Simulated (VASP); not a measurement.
Level of theory: LDA (Ceperley-Alder, Perdew-Zunger), VASP's LDA PAW potentials (set 64) (plane waves; VASP).

The input files of a VASP run:

POSCAR:
```
Sr
1
    0.0000000000     2.6741148558     2.6741148558
    2.6741148558    -0.0000000000     2.6741148558
    2.6741148558     2.6741148558     0.0000000000
Sr
1
Direct
  0.0000000000   0.0000000000   0.0000000000
```

**KPOINTS**
```
Automatic mesh
0
Gamma
12 12 12
0 0 0
```

### INCAR
```
SYSTEM = Sr
PREC = Accurate
ENCUT = 500
EDIFF = 1E-6
NELM = 100
ALGO = Normal
LREAL = .FALSE.
LASPH = .TRUE.
ISMEAR = 1
SIGMA = 0.1
LMAXMIX = 4
LWAVE = .FALSE.
LCHARG = .FALSE.
IBRION = 2
ISIF = 3
NSW = 40
EDIFFG = -0.02
PSTRESS = 50
```

POTCAR, in this order: Sr_sv (LDA.64 set). Program: vasp_std.

What VASP printed:

### OSZICAR
```
       N       E                     dE             d eps       ncg     rms          rms(c)
DAV:   1     0.349939306465E+02    0.34994E+02   -0.52164E+03  1296   0.981E+02
DAV:   2    -0.656165906074E+00   -0.35650E+02   -0.35325E+02  1568   0.177E+02
DAV:   3    -0.175148769865E+01   -0.10953E+01   -0.10881E+01  1849   0.264E+01
DAV:   4    -0.177948395721E+01   -0.27996E-01   -0.27969E-01  1837   0.330E+00
DAV:   5    -0.177968800362E+01   -0.20405E-03   -0.20402E-03  1792   0.270E-01    0.141E+01
DAV:   6    -0.176743046732E+01    0.12258E-01   -0.62360E-03  2057   0.895E-01    0.818E+00
DAV:   7    -0.176034633964E+01    0.70841E-02   -0.12904E-02  2198   0.117E+00    0.162E-01
DAV:   8    -0.176042167940E+01   -0.75340E-04   -0.16439E-04  1754   0.131E-01    0.517E-02
DAV:   9    -0.176043668906E+01   -0.15010E-04   -0.29716E-05  2056   0.406E-02    0.182E-02
DAV:  10    -0.176043529808E+01    0.13910E-05   -0.59662E-06  1469   0.244E-02    0.639E-03
DAV:  11    -0.176043574319E+01   -0.44511E-06   -0.69502E-07   773   0.950E-03
   1 F= -.56691605E+00 E0= -.56668197E+00  d E =-.566916E+00
       N       E                     dE             d eps       ncg     rms          rms(c)
DAV:   1    -0.175605942627E+01    0.43759E-02   -0.14907E-01  1641   0.336E+00    0.657E-01
DAV:   2    -0.175099363569E+01    0.50658E-02   -0.11465E-02  1699   0.103E+00    0.203E-01
DAV:   3    -0.174976258408E+01    0.12311E-02   -0.55011E-03  1927   0.509E-01    0.169E-01
DAV:   4    -0.174994398892E+01   -0.18140E-03   -0.15612E-04  2242   0.872E-02    0.727E-02
DAV:   5    -0.175004795592E+01   -0.10397E-03   -0.34921E-04  1894   0.116E-01    0.168E-02
DAV:   6    -0.175004733206E+01    0.62386E-06   -0.22496E-06  1381   0.172E-02
   2 F= -.56724203E+00 E0= -.56703229E+00  d E =-.325973E-03
```

**OUTCAR**
```
------------------------ aborting loop because EDIFF is reached ----------------------------------------
  FORCE on cell =-STRESS in cart. coord.  units (eV):
  Direction    XX          YY          ZZ          XY          YZ          ZX
  --------------------------------------------------------------------------------------
  Total        1.1782116      1.1782116      1.1782116      0.0000000      0.0000000      0.0000000
  in kB       49.8058123     49.8058123     49.8058123      0.0000000      0.0000000      0.0000000
  external PRESSURE =      -0.1941877 kB  Pullay stress =      50.0000000 kB
  volume of cell :       37.90
      direct lattice vectors                 reciprocal lattice vectors
    -0.000000000  2.666088830  2.666088830    -0.187540638  0.187540638  0.187540638
     2.666088830 -0.000000000  2.666088830     0.187540638 -0.187540638  0.187540638
     2.666088830  2.666088830 -0.000000000     0.187540638  0.187540638 -0.187540638
 POSITION                                       TOTAL-FORCE (eV/Angst)
 -----------------------------------------------------------------------------------
      0.00000      0.00000      0.00000        -0.000000      0.000000      0.000000
 -----------------------------------------------------------------------------------
    total drift:                               -0.000000     -0.000000     -0.000000
  FREE ENERGIE OF THE ION-ELECTRON SYSTEM (eV)
  ---------------------------------------------------
  free  energy   TOTEN  =        -1.7500473321 eV

  energy  without entropy=       -1.7494181186  energy(sigma->0) =       -1.74983759
  enthalpy is  TOTEN    =        -0.5672420273 eV   P V=        1.1828053048

 reached required accuracy - stopping structural energy minimisation
```
(Selected blocks of OUTCAR.)

**CONTCAR**
```
Sr
   1.00000000000000
    -0.0000000000000000    2.6660888299585852    2.6660888299585852
     2.6660888299585852   -0.0000000000000000    2.6660888299585852
     2.6660888299585852    2.6660888299585852   -0.0000000000000000
  Sr
     1
Direct
     0.0000000000000000    0.0000000000000000    0.0000000000000000
```

The compound is Sr in the fcc structure. This run relaxes it under an external pressure of 5 GPa. Symmetry was kept, so distortions that lower it aren't found.
